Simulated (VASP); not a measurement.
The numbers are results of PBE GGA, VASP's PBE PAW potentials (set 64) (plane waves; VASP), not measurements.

Input for VASP

### KPOINTS
```
Automatic mesh
0
Gamma
5 5 2
0 0 0
```

POSCAR:
```
Tm
1
    3.5106420000     0.0000000000     0.0000000000
   -1.7553210000     3.0403050000     0.0000000000
    0.0000000000     0.0000000000    11.2955110000
Tm
4
Direct
  0.0133580000   0.0196200000  -0.0031130000
 -0.0096850000  -0.0239900000   0.5005060000
  0.3356770000   0.6692850000   0.2505270000
  0.6606500000   0.3350850000   0.7520800000
```

**INCAR**
```
SYSTEM = Tm
PREC = Accurate
ENCUT = 300
EDIFF = 1E-6
NELM = 100
ALGO = Normal
LREAL = .FALSE.
LASPH = .TRUE.
ISMEAR = 0
SIGMA = 0.1
GGA = PE
LMAXMIX = 6
LWAVE = .FALSE.
LCHARG = .FALSE.
ISIF = 2
ISPIN = 2
MAGMOM = 2.0 2.0 2.0 2.0
LORBIT = 11
```

POTCAR, in this order: Tm (PBE.64 set). Program: vasp_std.

The run wrote:

File OSZICAR:
```
...
DAV:  12    -0.276621180690E+02    0.24665E+01   -0.32999E+01  8285   0.398E+01    0.678E+01
DAV:  13    -0.511002524087E+02   -0.23438E+02   -0.10632E+02  7352   0.683E+01    0.153E+02
DAV:  14    -0.772078341054E+02   -0.26108E+02   -0.18390E+01 10682   0.412E+01    0.141E+02
DAV:  15    -0.589392963689E+02    0.18269E+02   -0.33466E+00  9774   0.203E+01    0.136E+02
DAV:  16    -0.350425921451E+02    0.23897E+02   -0.24173E+00  9506   0.212E+01    0.122E+02
DAV:  17    -0.205297686992E+02    0.14513E+02   -0.40093E+01  8399   0.512E+01    0.656E+01
DAV:  18    -0.185944168669E+02    0.19354E+01   -0.21452E+01  9661   0.213E+01    0.432E+01
DAV:  19    -0.274972313141E+02   -0.89028E+01   -0.23092E+01  8438   0.425E+01    0.857E+01
DAV:  20    -0.218319725119E+02    0.56653E+01   -0.52492E+00  8992   0.326E+01    0.656E+01
DAV:  21    -0.232381965074E+02   -0.14062E+01   -0.17424E+00  8848   0.204E+01    0.664E+01
DAV:  22    -0.236484998176E+02   -0.41030E+00   -0.77543E-01 10607   0.536E+00    0.678E+01
DAV:  23    -0.236015875939E+02    0.46912E-01   -0.34069E-01 10751   0.391E+00    0.705E+01
DAV:  24    -0.233301121055E+02    0.27148E+00   -0.30653E-01  9391   0.363E+00    0.670E+01
DAV:  25    -0.226836910454E+02    0.64642E+00   -0.80853E-01  8862   0.900E+00    0.677E+01
DAV:  26    -0.215488718770E+02    0.11348E+01   -0.33354E+00  8892   0.111E+01    0.632E+01
DAV:  27    -0.220862252181E+02   -0.53735E+00   -0.38225E+00  8610   0.190E+01    0.707E+01
DAV:  28    -0.233929385572E+02   -0.13067E+01   -0.21062E+00  9243   0.114E+01    0.730E+01
DAV:  29    -0.295799453737E+02   -0.61870E+01   -0.56814E+00  8936   0.150E+01    0.931E+01
DAV:  30    -0.215234307667E+02    0.80565E+01   -0.78347E+00  7893   0.179E+01    0.628E+01
DAV:  31    -0.202926934230E+02    0.12307E+01   -0.69521E-01  9393   0.155E+01    0.579E+01
DAV:  32    -0.178792615496E+02    0.24134E+01   -0.21246E+00  8680   0.277E+01    0.473E+01
DAV:  33    -0.171953081063E+02    0.68395E+00   -0.89350E+00  9112   0.316E+01    0.484E+01
DAV:  34    -0.172782557104E+02   -0.82948E-01   -0.60263E-01  9965   0.974E+00    0.484E+01
DAV:  35    -0.178019213674E+02   -0.52367E+00   -0.34567E-01 10081   0.750E+00    0.483E+01
DAV:  36    -0.182882857533E+02   -0.48636E+00   -0.62869E-01  8343   0.170E+01    0.486E+01
DAV:  37    -0.174676140428E+02    0.82067E+00   -0.90329E+00  7866   0.340E+01    0.376E+01
DAV:  38    -0.176231444372E+02   -0.15553E+00   -0.15052E+00  9178   0.128E+01    0.334E+01
DAV:  39    -0.179080855461E+02   -0.28494E+00   -0.23643E-01  9906   0.780E+00    0.331E+01
DAV:  40    -0.178215823469E+02    0.86503E-01   -0.65570E-01  9063   0.102E+01    0.310E+01
DAV:  41    -0.177037997803E+02    0.11778E+00   -0.47823E-01  8739   0.118E+01    0.308E+01
DAV:  42    -0.177577322890E+02   -0.53933E-01   -0.14616E-01  9896   0.529E+00    0.309E+01
DAV:  43    -0.177685049553E+02   -0.10773E-01   -0.44239E-02 10928   0.287E+00    0.309E+01
DAV:  44    -0.177376787944E+02    0.30826E-01   -0.20904E-02 11208   0.193E+00    0.309E+01
DAV:  45    -0.177003851213E+02    0.37294E-01   -0.43185E-02 10768   0.293E+00    0.309E+01
DAV:  46    -0.175309692188E+02    0.16942E+00   -0.58532E-01  8397   0.111E+01    0.309E+01
DAV:  47    -0.173329362436E+02    0.19803E+00   -0.38234E-01  8759   0.110E+01    0.306E+01
DAV:  48    -0.173282570650E+02    0.46792E-02   -0.38101E-02 10784   0.468E+00    0.304E+01
DAV:  49    -0.173578829360E+02   -0.29626E-01   -0.21353E-02 11032   0.154E+00    0.304E+01
DAV:  50    -0.173981986704E+02   -0.40316E-01   -0.69727E-03 11184   0.103E+00    0.304E+01
DAV:  51    -0.157233774785E+02    0.16748E+01   -0.44885E+00  7743   0.517E+01    0.364E+01
DAV:  52    -0.131078733150E+02    0.26155E+01   -0.30104E+00  9412   0.353E+01    0.358E+01
DAV:  53    -0.132182270492E+02   -0.11035E+00   -0.11724E+00  9479   0.237E+01    0.320E+01
DAV:  54    -0.143757067731E+02   -0.11575E+01   -0.11011E+00  9632   0.169E+01    0.337E+01
DAV:  55    -0.148631432193E+02   -0.48744E+00   -0.36007E-01 10114   0.105E+01    0.333E+01
DAV:  56    -0.144128378186E+02    0.45031E+00   -0.17332E+00  8313   0.451E+01    0.235E+01
DAV:  57    -0.152302681085E+02   -0.81743E+00   -0.23219E+00  8074   0.348E+01    0.224E+01
DAV:  58    -0.158157621555E+02   -0.58549E+00   -0.12262E+00  8952   0.292E+01    0.265E+01
DAV:  59    -0.169264466822E+02   -0.11107E+01   -0.42605E+00  9645   0.291E+01    0.313E+01
DAV:  60    -0.171853262921E+02   -0.25888E+00   -0.69082E-01  9640   0.295E+01    0.345E+01
DAV:  61     0.136512554283E+02    0.30837E+02   -0.13747E+02  7400   0.471E+02    0.148E+02
DAV:  62    -0.730289632597E+01   -0.20954E+02   -0.35751E+01  8168   0.994E+01    0.412E+01
DAV:  63    -0.105608529718E+02   -0.32580E+01   -0.44198E+00  9557   0.233E+01    0.330E+01
DAV:  64    -0.116452040180E+02   -0.10844E+01   -0.12080E+00 10504   0.153E+01    0.286E+01
DAV:  65    -0.125636562149E+02   -0.91845E+00   -0.12743E+00 10952   0.179E+01    0.354E+01
DAV:  66    -0.147468519935E+02   -0.21832E+01   -0.11359E+00  9329   0.219E+01    0.266E+01
DAV:  67    -0.172788158679E+02   -0.25320E+01   -0.25610E+00  8383   0.316E+01    0.232E+01
DAV:  68    -0.174809117049E+02   -0.20210E+00   -0.18201E+00  9213   0.301E+01    0.206E+01
DAV:  69    -0.184719440778E+02   -0.99103E+00   -0.10912E+00 10525   0.216E+01    0.230E+01
DAV:  70    -0.187403078430E+02   -0.26836E+00   -0.29197E-01 11136   0.126E+01    0.201E+01
DAV:  71    -0.196041494478E+02   -0.86384E+00   -0.87103E-01  8952   0.281E+01    0.256E+01
DAV:  72    -0.196899304266E+02   -0.85781E-01   -0.23509E-01 10171   0.144E+01    0.247E+01
DAV:  73    -0.194998657339E+02    0.19006E+00   -0.35937E-01 10792   0.774E+00    0.243E+01
DAV:  74    -0.195290168985E+02   -0.29151E-01   -0.25325E-01 10768   0.675E+00    0.254E+01
DAV:  75    -0.195112713255E+02    0.17746E-01   -0.43181E-02 11237   0.306E+00    0.255E+01
DAV:  76    -0.191004103394E+02    0.41086E+00   -0.78801E-02  9163   0.102E+01    0.238E+01
DAV:  77    -0.188790372219E+02    0.22137E+00   -0.14355E-01  9523   0.110E+01    0.238E+01
DAV:  78    -0.187206484473E+02    0.15839E+00   -0.18225E-01  9896   0.943E+00    0.241E+01
DAV:  79    -0.184989822873E+02    0.22167E+00   -0.28208E-01  9728   0.895E+00    0.230E+01
DAV:  80    -0.185446459904E+02   -0.45664E-01   -0.37271E-01  9792   0.682E+00    0.236E+01
DAV:  81    -0.173649128112E+02    0.11797E+01   -0.68262E-01  8202   0.382E+01    0.225E+01
DAV:  82    -0.177335101488E+02   -0.36860E+00   -0.10886E+00  9186   0.225E+01    0.254E+01
DAV:  83    -0.179287383056E+02   -0.19523E+00   -0.67687E-01  9552   0.172E+01    0.271E+01
DAV:  84    -0.180110656386E+02   -0.82327E-01   -0.59417E-01 10080   0.716E+00    0.259E+01
DAV:  85    -0.181339154717E+02   -0.12285E+00   -0.16444E-01 10269   0.390E+00    0.261E+01
DAV:  86    -0.169661858314E+02    0.11677E+01   -0.99969E-01  8163   0.220E+01    0.236E+01
DAV:  87    -0.170503158730E+02   -0.84130E-01   -0.63071E-01  9194   0.136E+01    0.232E+01
DAV:  88    -0.170465590142E+02    0.37569E-02   -0.56072E-02  9368   0.140E+00    0.232E+01
DAV:  89    -0.170378461821E+02    0.87128E-02   -0.74091E-03 10912   0.143E+00    0.231E+01
DAV:  90    -0.169841608312E+02    0.53685E-01   -0.15697E-02  9424   0.217E+00    0.230E+01
DAV:  91    -0.171612840152E+02   -0.17712E+00   -0.44022E-01  8052   0.207E+01    0.234E+01
DAV:  92    -0.167577864263E+02    0.40350E+00   -0.68645E-01  8626   0.133E+01    0.243E+01
DAV:  93    -0.167929378566E+02   -0.35151E-01   -0.90905E-01  9152   0.105E+01    0.255E+01
DAV:  94    -0.167456853342E+02    0.47253E-01   -0.50427E-02  9763   0.604E+00    0.253E+01
DAV:  95    -0.166137489353E+02    0.13194E+00   -0.11465E-01  9088   0.719E+00    0.251E+01
DAV:  96    -0.166917621713E+02   -0.78013E-01   -0.87564E-01  8039   0.308E+01    0.276E+01
DAV:  97    -0.168765907221E+02   -0.18483E+00   -0.38438E-01  9207   0.165E+01    0.287E+01
DAV:  98    -0.170003764829E+02   -0.12379E+00   -0.35702E-01 10960   0.844E+00    0.311E+01
DAV:  99    -0.169317268257E+02    0.68650E-01   -0.14770E-01 10904   0.553E+00    0.317E+01
DAV: 100    -0.168582546064E+02    0.73472E-01   -0.38707E-02 11296   0.236E+00
   1 F= -.16858255E+02 E0= -.16822847E+02  d E =-.708159E-01  mag=     2.6299
```

OUTCAR:
```
------------------------ aborting loop EDIFF was not reached (unconverged)  ----------------------------
  FORCE on cell =-STRESS in cart. coord.  units (eV):
  Direction    XX          YY          ZZ          XY          YZ          ZX
  --------------------------------------------------------------------------------------
  Total      -66.5433402    -83.1356643   -309.9422978     -4.1804020      5.1651592     -2.8228274
  in kB     -884.3121636  -1104.8119751  -4118.9057080    -55.5544749     68.6411751    -37.5133053
  external PRESSURE =   -2036.0099489 kB  Pullay stress =       0.0000000 kB
  volume of cell :      120.56
      direct lattice vectors                 reciprocal lattice vectors
     3.510642000  0.000000000  0.000000000     0.284848184  0.164457184  0.000000000
    -1.755321000  3.040305000  0.000000000     0.000000000  0.328914369  0.000000000
     0.000000000  0.000000000 11.295511000     0.000000000  0.000000000  0.088530745
 POSITION                                       TOTAL-FORCE (eV/Angst)
 -----------------------------------------------------------------------------------
      0.01246      0.05965     11.26035        -0.011267     -0.083028     -1.830680
      1.76343      2.96737      5.65347         0.000533      0.032507      2.130741
      0.00363      2.03483      2.82983         0.038824      0.056050     -0.332810
      1.73112      1.01876      8.49513        -0.028091     -0.005529      0.032749
 -----------------------------------------------------------------------------------
    total drift:                                0.029189      0.081534     -0.021801
  FREE ENERGIE OF THE ION-ELECTRON SYSTEM (eV)
  ---------------------------------------------------
  free  energy   TOTEN  =       -16.8582546064 eV

  energy  without entropy=      -16.7874387227  energy(sigma->0) =      -16.82284666

 total charge

# of ion       s       p       d       f       tot
--------------------------------------------------
    1        2.218   5.917   0.392  13.734  22.262
    2        2.217   5.920   0.383  13.279  21.799
    3        2.217   5.921   0.354   9.516  18.008
    4        2.224   5.921   0.411  13.755  22.311
--------------------------------------------------
tot          8.877  23.680   1.539  50.283  84.379

 magnetization (x)

# of ion       s       p       d       f       tot
--------------------------------------------------
    1        0.001   0.007   0.050   0.025   0.084
    2        0.003  -0.017   0.005   0.538   0.530
    3       -0.001   0.004   0.018   0.290   0.312
    4       -0.002   0.017   0.028  -0.040   0.002
--------------------------------------------------
tot          0.001   0.011   0.102   0.814   0.928
```
(Selected blocks of OUTCAR.)

File stdout:
```
...
DAV:  81    -0.173649128112E+02    0.11797E+01   -0.68262E-01  8202   0.382E+01    0.225E+01
DAV:  82    -0.177335101488E+02   -0.36860E+00   -0.10886E+00  9186   0.225E+01    0.254E+01
DAV:  83    -0.179287383056E+02   -0.19523E+00   -0.67687E-01  9552   0.172E+01    0.271E+01
DAV:  84    -0.180110656386E+02   -0.82327E-01   -0.59417E-01 10080   0.716E+00    0.259E+01
DAV:  85    -0.181339154717E+02   -0.12285E+00   -0.16444E-01 10269   0.390E+00    0.261E+01
DAV:  86    -0.169661858314E+02    0.11677E+01   -0.99969E-01  8163   0.220E+01    0.236E+01
DAV:  87    -0.170503158730E+02   -0.84130E-01   -0.63071E-01  9194   0.136E+01    0.232E+01
DAV:  88    -0.170465590142E+02    0.37569E-02   -0.56072E-02  9368   0.140E+00    0.232E+01
DAV:  89    -0.170378461821E+02    0.87128E-02   -0.74091E-03 10912   0.143E+00    0.231E+01
DAV:  90    -0.169841608312E+02    0.53685E-01   -0.15697E-02  9424   0.217E+00    0.230E+01
DAV:  91    -0.171612840152E+02   -0.17712E+00   -0.44022E-01  8052   0.207E+01    0.234E+01
DAV:  92    -0.167577864263E+02    0.40350E+00   -0.68645E-01  8626   0.133E+01    0.243E+01
DAV:  93    -0.167929378566E+02   -0.35151E-01   -0.90905E-01  9152   0.105E+01    0.255E+01
DAV:  94    -0.167456853342E+02    0.47253E-01   -0.50427E-02  9763   0.604E+00    0.253E+01
DAV:  95    -0.166137489353E+02    0.13194E+00   -0.11465E-01  9088   0.719E+00    0.251E+01
DAV:  96    -0.166917621713E+02   -0.78013E-01   -0.87564E-01  8039   0.308E+01    0.276E+01
DAV:  97    -0.168765907221E+02   -0.18483E+00   -0.38438E-01  9207   0.165E+01    0.287E+01
DAV:  98    -0.170003764829E+02   -0.12379E+00   -0.35702E-01 10960   0.844E+00    0.311E+01
DAV:  99    -0.169317268257E+02    0.68650E-01   -0.14770E-01 10904   0.553E+00    0.317E+01
DAV: 100    -0.168582546064E+02    0.73472E-01   -0.38707E-02 11296   0.236E+00

 -----------------------------------------------------------------------------
|                                                                             |
|           W    W    AA    RRRRR   N    N  II  N    N   GGGG   !!!           |
|           W    W   A  A   R    R  NN   N  II  NN   N  G    G  !!!           |
|           W    W  A    A  R    R  N N  N  II  N N  N  G       !!!           |
|           W WW W  AAAAAA  RRRRR   N  N N  II  N  N N  G  GGG   !            |
|           WW  WW  A    A  R   R   N   NN  II  N   NN  G    G                |
|           W    W  A    A  R    R  N    N  II  N    N   GGGG   !!!           |
|                                                                             |
|     The electronic self-consistency was not achieved in the given           |
|     number of steps (NELM). The forces and other quantities evaluated       |
|     might not be reliable so examine the results carefully. If you find     |
|     spurious results, we suggest increasing NELM, if you were close to      |
|     convergence or switching to a different ALGO or adjusting the           |
|     density mixing parameters otherwise.                                    |
|                                                                             |
 -----------------------------------------------------------------------------

   1 F= -.16858255E+02 E0= -.16822847E+02  d E =-.708159E-01  mag=     2.6299
```

The electronic loop did not converge in 100 steps: the energy still swings, and the f charge differs widely between the atoms. The printed energy, forces, stress and moments are those of the last step, not of a ground state, and shouldn't be used.

The huge negative pressure comes from the unconverged density and says nothing about the cell's equilibrium volume.

The structure was generated: Tm was put into an ordered model structure, which need not be its known phase. The cell was not relaxed at this level, atoms are displaced from their ideal sites. The k-mesh is coarse (spacing up to 0.41 per Å, 2π included), so the numbers may not be converged in it.
